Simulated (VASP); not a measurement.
Here is the system:

```yaml
crystal:
  lattice:
    - [1.35923, -2.30928, 0.00000]
    - [1.35923, 2.30928, 0.00000]
    - [0.00000, 0.00000, 4.44332]
  atoms:
    - { symbol: Os, position: [0.33333, 0.66667, 0.25000] }
    - { symbol: Os, position: [0.67470, 0.34136, 0.75000] }
```

Calculation: PBE GGA, VASP's PBE PAW potentials (set 64) (plane waves; VASP). Numerical set-up: 400 eV cut-off, 14×14×8 Γ-centred mesh, first-order Methfessel-Paxton smearing of 0.10 eV, potentials Os.

Give the force on each atom (eV/Å).

```json
[
 {"atom": "Os1", "Fx": "0.173", "Fy": "0.067", "Fz": "0.000"},
 {"atom": "Os2", "Fx": "-0.173", "Fy": "-0.067", "Fz": "0.000"}
]
```

Give the stress tensor in GPa (positive for a compressed cell).

```
14.43  -0.40   0.00
-0.40  24.84   0.00
 0.00   0.00  -8.69
```
The pressure is its mean diagonal, 10.19 GPa.

The compound is Os in the hcp structure. The cell was not relaxed at this level, atoms are displaced from their ideal sites.
